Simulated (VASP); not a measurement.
## GdSBr: single point with PBE+D3(BJ)+U

Slab: GdSBr, a slab with vacuum.

```
CELL_PARAMETERS angstrom
4.09890 0.00000 0.00000
-2.04945 3.54975 0.00000
0.00000 0.00000 32.00000
ATOMIC_POSITIONS crystal
Gd 0.00000 0.00000 0.50680
S 0.33333 0.66667 0.54451
Br 0.66667 0.33333 0.44869
```

The cell was built by a generator and needn't be a form met in nature.

* Program: VASP 6.6.1
* Task: single point
* Functional: PBE
* Dispersion: D3(BJ)
* Potentials or basis: VASP PAW PBE potentials, release 64 (Gd, S, Br)
* Cutoff: 520 eV
* k mesh: 6 × 6 × 1
* Occupations: gaussian, width 0.02 eV
* Spin: collinear spin, typed start
* Starting moments: [7.66, 0.0, 0.0] μB
* Hubbard terms: Gd f U = 6.0 eV
* Dipole correction: yes
* Further INCAR settings: ALGO = Normal; EDIFF = 1e-06; NBANDS = 26

```yaml
Largest_force: 0.014 eV/Å
Band_gap_on_the_k_mesh: 3.52 eV, indirect (least direct gap 3.61 eV)
Net_moment: 7.00 μB per cell
Site_moments: Gd +6.86; S -0.05; Br -0.02 μB
Valence_electrons_inside_the_program's_atomic_spheres: Gd 15.13; S 3.79; Br 4.89
Dispersion_energy_per_atom: -0.210 eV
Ionisation_potential_of_the_upper_face: 7.47 eV
```

Forces on the atoms (eV/Å):
```
Gd   0.000  0.000 -0.006
S    0.000  0.000  0.014
Br   0.000  0.000 -0.009
```

Levels at points of the mesh, in eV from the valence-band top:
Spin up:
| k point | band 16 | band 17 | band 18 | band 19 | band 20 | band 21 | band 22 | band 23 |
| --- | --- | --- | --- | --- | --- | --- | --- | --- |
| (0.00, 0.00, 0.00) | -1.58 | -0.27 | -0.09 | -0.09 | 3.92 | 3.92 | 4.27 | 5.44 |
| (0.50, 0.00, 0.00) | -1.55 | -0.90 | -0.27 | -0.15 | 3.54 | 5.17 | 5.44 | 5.89 |
Spin down:
| k point | band 10 | band 11 | band 12 | band 13 | band 14 | band 15 |
| --- | --- | --- | --- | --- | --- | --- |
| (0.00, 0.00, 0.00) | -0.35 | -0.16 | -0.16 | 4.59 | 4.59 | 4.64 |
| (0.50, 0.00, 0.00) | -0.87 | -0.22 | -0.10 | 3.93 | 4.89 | 4.95 |

Eigenvalues of the final occupation matrices:
```tsv
site	spin	trace	eigenvalues
site 1 f	1	6.94	0.99 0.99 0.99 0.99 0.99 0.99 0.99
site 1 f	2	0.04	0.00 0.00 0.00 0.00 0.01 0.01 0.01
```

Run time: 10 min on 1 thread of Intel(R) Xeon(R) Platinum 8559C (Emerald Rapids), on a shared host, peak memory 0.77 GiB.

Caveat: spin-orbit coupling is left out, which moves the levels of the heavy elements. The state reached can hang on the start; a lower one may exist.
